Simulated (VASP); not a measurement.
# ThN (P4/nmm) in VASP: single point with PBEsol

Aim: the single point of ThN with PBEsol.

Everything below comes from runs of VASP 6.6.1. Logs are shortened: lines on timing, memory, paths and dates and some standing lists are left out, and cuts for length are marked.

### 1 The cell of the first run

The structure is tetragonal, space group P4/nmm (No. 129). The conventional cell has a = 4.114 Å, b = 4.114 Å, c = 5.889 Å, α = 90.00°, β = 90.00°, γ = 90.00°. Th (site symmetry 4mm) has 4 N at 2.33 Å within 3.1 Å. N (site symmetry -4m2) has 4 Th at 2.33 Å and 4 N at 2.91 Å within 3.1 Å.

### 2 Single point, PBEsol

INCAR

```
PREC     = Accurate       # precision mode
ENCUT    = 910            # plane-wave cutoff, eV
EDIFF    = 1E-6           # SCF threshold, eV
ISMEAR   = 0              # smearing method
SIGMA    = 0.05           # smearing width, eV
LREAL    = F              # projectors in reciprocal space
LASPH    = T              # aspherical terms in the spheres
NELM     = 200            # most SCF steps
ALGO     = Normal         # electronic algorithm
ISIF     = 2              # what is computed and relaxed
LWAVE    = F              # write WAVECAR
LCHARG   = F              # write CHGCAR
GGA      = PS             # functional
NBANDS   = 25             # bands
GGA_COMPAT= F            
LMAXMIX  = 6              # l up to which the mixer works
```

KPOINTS

```
regular mesh
0
Gamma
  8 8 6
```

POSCAR

```
ThN
1.0
    4.1143449582      0.0000000000      0.0000000000
    0.0000000000      4.1143449582      0.0000000000
    0.0000000000      0.0000000000      5.8889758743
Th N
2 2
Direct
    0.5000000000      0.0000000000      0.1863720265
    0.0000000000      0.5000000000      0.8136279735
    0.0000000000      0.0000000000      0.0000000000
    0.5000000000      0.5000000000      0.0000000000
```

Potentials or basis: VASP PAW PBE potentials, release 64 (Th, N_h).

Command:

```console
> cat potpaw_PBE.64/Th/POTCAR potpaw_PBE.64/N_h/POTCAR > POTCAR
> mpirun -np 1 vasp_std > vasp.out
```

OUTCAR:

```text
PREC = Accurate
   ENCUT = 910
   EDIFF = 1E-6
   ISMEAR = 0
   LREAL = F
   LASPH = T
   NELM = 200
   ISIF = 2
   GGA = PS

 ion  position               nearest neighbor table
   1  0.500  0.000  0.186-   3 2.33   4 2.33   4 2.33   3 2.33   2 3.64   2 3.64   2 3.64   2 3.64

   2  0.000  0.500  0.814-   3 2.33   4 2.33   3 2.33   4 2.33   1 3.64   1 3.64   1 3.64   1 3.64

   3  0.000  0.000  0.000-   1 2.33   2 2.33   2 2.33   1 2.33
   4  0.500  0.500  0.000-   1 2.33   2 2.33   1 2.33   2 2.33

  LATTYP: Found a simple tetragonal cell.
 ALAT       =     4.1143449582
 C/A-ratio  =     1.4313276923

  Lattice vectors:

 A1 = (   4.1143449582,   0.0000000000,   0.0000000000)
 A2 = (   0.0000000000,   4.1143449582,   0.0000000000)
 A3 = (   0.0000000000,   0.0000000000,   5.8889758743)

Analysis of symmetry for initial positions (statically):
=====================================================================
 Subroutine PRICEL returns:
 Original cell was already a primitive cell.

 Routine SETGRP: Setting up the symmetry group for a
 simple tetragonal supercell.

 Subroutine GETGRP returns: Found 16 space group operations
 (whereof  8 operations were pure point group operations)
 out of a pool of 16 trial point group operations.

The static configuration has the point symmetry D_2d.
 The point group associated with its full space group is D_4h.

Analysis of symmetry for dynamics (positions and initial velocities):
=====================================================================
 Subroutine PRICEL returns:
 Original cell was already a primitive cell.

 Routine SETGRP: Setting up the symmetry group for a
 simple tetragonal supercell.

 Subroutine GETGRP returns: Found 16 space group operations
 (whereof  8 operations were pure point group operations)
 out of a pool of 16 trial point group operations.

The dynamic configuration has the point symmetry D_2d.
 The point group associated with its full space group is D_4h.

 Subroutine INISYM returns: Found 16 space group operations
 (whereof  8 operations are pure point group operations),
 and found     1 'primitive' translations

----------------------------------------------------------------------------------------

                                     Primitive cell

  volume of cell :      99.6876

  direct lattice vectors                    reciprocal lattice vectors
     4.114344958  0.000000000  0.000000000     0.243052056  0.000000000  0.000000000
     0.000000000  4.114344958  0.000000000     0.000000000  0.243052056  0.000000000
     0.000000000  0.000000000  5.888975874     0.000000000  0.000000000  0.169808812

  length of vectors
     4.114344958  4.114344958  5.888975874     0.243052056  0.243052056  0.169808812

  position of ions in fractional coordinates (direct lattice)
     0.500000000  0.000000000  0.186372027
     0.000000000  0.500000000  0.813627973
     0.000000000  0.000000000  0.000000000
     0.500000000  0.500000000  0.000000000

  ion indices of the primitive-cell ions
   primitive index   ion index
                 1           1
                 2           2
                 3           3
                 4           4

----------------------------------------------------------------------------------------

 KPOINTS: regular mesh

Automatic generation of k-mesh.
 Grid dimensions read from file:
 generate k-points for:    8    8    6

 Generating k-lattice:

  Cartesian coordinates                     Fractional coordinates (reciprocal lattice)
     0.030381507  0.000000000  0.000000000     0.125000000  0.000000000  0.000000000
     0.000000000  0.030381507  0.000000000     0.000000000  0.125000000  0.000000000
     0.000000000  0.000000000  0.028301469     0.000000000  0.000000000  0.166666667

  Length of vectors
     0.030381507  0.030381507  0.028301469

  Shift w.r.t. Gamma in fractional coordinates (k-lattice)
     0.000000000  0.000000000  0.000000000

 Subroutine IBZKPT returns following result:
 ===========================================

 Found     60 irreducible k-points:

 Following reciprocal coordinates:
            Coordinates               Weight
  0.000000  0.000000  0.000000      1.000000
  0.125000  0.000000  0.000000      4.000000
  0.250000  0.000000  0.000000      4.000000
  0.375000  0.000000  0.000000      4.000000
  0.500000  0.000000  0.000000      2.000000
  0.125000  0.125000  0.000000      4.000000
[... 16 lines left out ...]
  0.375000  0.125000  0.166667     16.000000
  0.500000  0.125000  0.166667      8.000000
 [... further k-points ...]
   k-points           NKPTS =     60   k-points in BZ     NKDIM =     60   number of bands    NBANDS=     25
   number of dos      NEDOS =    301   number of ions     NIONS =      4
   total plane-waves  NPLWV =  96000
   dimension x,y,z NGX =    40 NGY =   40 NGZ =   60
   dimension x,y,z NGXF=    80 NGYF=   80 NGZF=  120
   ions per type =               2   2
   NGX,Y,Z   is equivalent  to a cutoff of  16.16, 16.16, 16.94 a.u.
   NGXF,Y,Z  is equivalent  to a cutoff of  32.33, 32.33, 33.88 a.u.
 SYSTEM =  unknown system
   PREC   = accura    normal or accurate (medium, high low for compatibility)
   ISTART =      0    job   : 0-new  1-cont  2-samecut
   ICHARG =      2    charge: 1-file 2-atom 10-const
   ISPIN  =      1    spin polarized calculation?
   LNONCOLLINEAR =      F non collinear calculations
   LSORBIT =      F    spin-orbit coupling
   LASPH  =      T    aspherical Exc in radial PAW
   ENCUT  =  910.0 eV  66.88 Ry    8.18 a.u.  10.12 10.12 14.48*2*pi/ulx,y,z
   NELM   =    200;   NELMIN=  2; NELMDL= -5     # of ELM steps
   EDIFF  = 0.1E-05   stopping-criterion for ELM
   LREAL  =      F    real-space projection
   EDIFFG = 0.1E-04   stopping-criterion for IOM
   NSW    =      0    number of steps for IOM
   IBRION =     -1    ionic relax: 0-MD 1-quasi-New 2-CG
   NFREE  =      0    steps in history (QN), initial steepest desc. (CG)
   ISIF   =      2    stress and relaxation
   ISYM   =      2    0-nonsym 1-usesym 2-fastsym
   POTIM  = 0.5000    time-step for ionic-motion
   TEBEG  =    0.0;   TEEND  =   0.0 temperature during run
   PSTRESS=    0.0 pullay stress
   NELECT =      34.0000    total number of electrons
   NUPDOWN=      -1.0000    fix difference up-down
   EMIN   =  10.00;   EMAX   =-10.00  energy-range for DOS
   EFERMI =   0.00;   METHOD = LEGACY
   ISMEAR =     0;   SIGMA  =   0.05  broadening in eV -4-tet -1-fermi 0-gaus
   EFERMI_NEDOS =   21; number of points for ismear=-14 and -15
   IALGO  =     38    algorithm
   IMIX   =      4    mixing-type and parameters
     AMIX     =   0.40;   BMIX     =  1.00
     AMIX_MAG =   1.60;   BMIX_MAG =  1.00
  volume/ion in A,a.u.               =      24.92       168.18
  Fermi-wavevector in a.u.,A,eV,Ry     =   1.143810  2.161488 17.800535  1.308302
  Thomas-Fermi vector in A             =   2.280505
   LORBIT       =      0    0 simple, 1 ext, 2 COOP (PROOUT), +10 PAW based schemes
   GGA     = PS    functional components
   LHFCALC =     F    Hartree Fock is set to
   AEXX    =    0.0000 exact exchange contribution
   IVDW    =     0    specifies the selected vdW correction
   LEPSILON=     F    determine dielectric tensor
   LRPA    =     F    only Hartree local field effects (RPA)
 non-spin polarized calculation
 Gauss-broadening in eV      SIGMA  =   0.05
  energy-cutoff  :      910.00
  volume of cell :       99.69
 maximum number of plane-waves:      6244
   NGX = 21   NGY = 21   NGZ = 29

 number of electron      33.9999998 magnetization

 Free energy of the ion-electron system (eV)
  ---------------------------------------------------
  ext. energy  EPLUGINS =         0.00000000
  ---------------------------------------------------
  free energy    TOTEN  =       -39.02452592 eV

  energy without entropy =      -39.01815587  energy(sigma->0) =      -39.02134089

 E-fermi :   5.3509     XC(G=0):  -9.7188

 val. band max:        5.3481560235   @ k =   0.3750   0.0000   0.5000
 cond. band min:       5.3524016426   @ k =   0.5000   0.2500   0.3333
 fundamental gap:      0.0042456192
 Fermi energy:         5.3508532101

 k-point     1 :       0.0000    0.0000    0.0000
  band No.  band energies     occupation
      1     -34.0724      2.00000
      2     -33.9066      2.00000
      3     -13.5727      2.00000
      4     -12.5057      2.00000
      5     -12.5057      2.00000
      6     -11.7082      2.00000
[... 17 lines left out ...]
     24       7.8341      0.00000
     25       8.0641      0.00000

 k-point     2 :       0.1250    0.0000    0.0000
  band No.  band energies     occupation
      1     -34.0633      2.00000
      2     -33.9100      2.00000
      3     -13.6076      2.00000
      4     -12.7492      2.00000
      5     -12.4711      2.00000
      6     -11.7806      2.00000
[... 17 lines left out ...]
     24       7.8318      0.00000
     25       8.0089      0.00000

 k-point     3 :       0.2500    0.0000    0.0000
  band No.  band energies     occupation
      1     -34.0386      2.00000
      2     -33.9210      2.00000
      3     -13.7067      2.00000
      4     -13.2164      2.00000
      5     -12.3738      2.00000
      6     -11.8874      2.00000
[... 17 lines left out ...]
     24       7.7108      0.00000
     25       7.8246      0.00000

 k-point     4 :       0.3750    0.0000    0.0000
  band No.  band energies     occupation
      1     -34.0048      2.00000
      2     -33.9410      2.00000
      3     -13.8105      2.00000
      4     -13.6068      2.00000
      5     -12.2324      2.00000
      6     -11.9237      2.00000
[... 17 lines left out ...]
     24       7.6811      0.00000
     25       7.7083      0.00000
[... 477 lines left out ...]
 k-point    22 :       0.2500    0.1250    0.1667
  band No.  band energies     occupation
      1     -34.0307      2.00000
      2     -33.9231      2.00000
      3     -13.7486      2.00000
      4     -13.2925      2.00000
      5     -12.4750      2.00000
      6     -11.9478      2.00000
[... 17 lines left out ...]
     24       7.8099      0.00000
     25       7.9186      0.00000

 k-point    23 :       0.3750    0.1250    0.1667
  band No.  band energies     occupation
      1     -33.9991      2.00000
      2     -33.9408      2.00000
      3     -13.8597      2.00000
      4     -13.6663      2.00000
      5     -12.3334      2.00000
      6     -12.0317      2.00000
[... 17 lines left out ...]
     24       7.7499      0.00000
     25       7.8461      0.00000

 k-point    24 :       0.5000    0.1250    0.1667
  band No.  band energies     occupation
      1     -33.9671      2.00000
      2     -33.9671      2.00000
      3     -13.8579      2.00000
      4     -13.8579      2.00000
      5     -12.1701      2.00000
      6     -12.1701      2.00000
[... 17 lines left out ...]
     24       7.7357      0.00000
     25       7.9428      0.00000

 [... further k-points ...]
[... 5 lines left out ...]
  --------------------------------------------------------------------------------------
  -------------------------------------------------------------------------------------
  Total        0.0820984      0.0820984     -0.0372958      0.0000000      0.0000000     -0.0000000
  in kB        1.3194838      1.3194838     -0.5994180      0.0000000      0.0000000     -0.0000000
  external PRESSURE =       0.6798499 kB  Pullay stress =       0.0000000 kB

 VOLUME and BASIS-vectors are now :
 -----------------------------------------------------------------------------
  energy-cutoff  :      910.00
  volume of cell :       99.69
      direct lattice vectors                 reciprocal lattice vectors
     4.114344958  0.000000000  0.000000000     0.243052056  0.000000000  0.000000000
     0.000000000  4.114344958  0.000000000     0.000000000  0.243052056  0.000000000
     0.000000000  0.000000000  5.888975874     0.000000000  0.000000000  0.169808812

 POSITION                                       TOTAL-FORCE (eV/Angst)
 -----------------------------------------------------------------------------------
      2.05717      0.00000      1.09754         0.000000      0.000000      0.058067
      0.00000      2.05717      4.79144         0.000000      0.000000     -0.058067
      0.00000      0.00000      0.00000         0.000000      0.000000      0.000000
      2.05717      2.05717      0.00000         0.000000     -0.000000      0.000000
 -----------------------------------------------------------------------------------
    total drift:                                0.000000      0.000000      0.000000

  FREE ENERGIE OF THE ION-ELECTRON SYSTEM (eV)
  ---------------------------------------------------
  free  energy   TOTEN  =       -39.0245259207 eV

  energy  without entropy=      -39.0181558672  energy(sigma->0) =      -39.02134089
```

Run time: 6.2 min. Hardware: 1 thread of Intel Xeon Platinum 8259CL at 2.50GHz (Skylake/Cascade Lake), shared host; peak memory 0.55 GiB.

Results:

- Free energy: -39.0245 eV
- Pressure: 0.1 GPa
- Largest force: 0.058 eV/Å
- Band gap on the k mesh: zero (bands 17 and 18 overlap by 0.97 eV)

Forces on the atoms (eV/Å):
```
Th   0.000  0.000  0.058
Th   0.000  0.000 -0.058
N    0.000  0.000  0.000
N    0.000  0.000  0.000
```

Stress tensor (GPa, compression positive):
```
 0.13  0.00  0.00
 0.00  0.13  0.00
 0.00  0.00 -0.06
```

Levels at points of the mesh, in eV from the Fermi level:
```
           k point  band 15  band 16  band 17  band 18  band 19  band 20
(0.00, 0.00, 0.00)    -2.75    -2.75    -1.73     1.19     1.33     1.87
(0.50, 0.00, 0.00)    -3.34    -3.34    -0.61    -0.61     1.84     1.84
(0.50, 0.50, 0.00)    -2.29    -2.29     0.31     0.31     0.38     0.38
(0.00, 0.00, 0.50)    -2.83    -2.83    -1.02     0.45     1.33     1.92
(0.50, 0.00, 0.50)    -3.34    -3.34     0.18     0.18     1.43     1.43
(0.50, 0.50, 0.50)    -2.29    -2.29     0.34     0.34     0.50     0.50
```

Caveat: the cutoff is under 1.25 times the usual one of these potentials, so pressure, stress and relaxed cells hold a basis-set (Pulay) error; the PAW data sets were made with another functional, which shifts forces and pressure a little; spin-orbit coupling is left out, which moves the levels of the heavy elements.
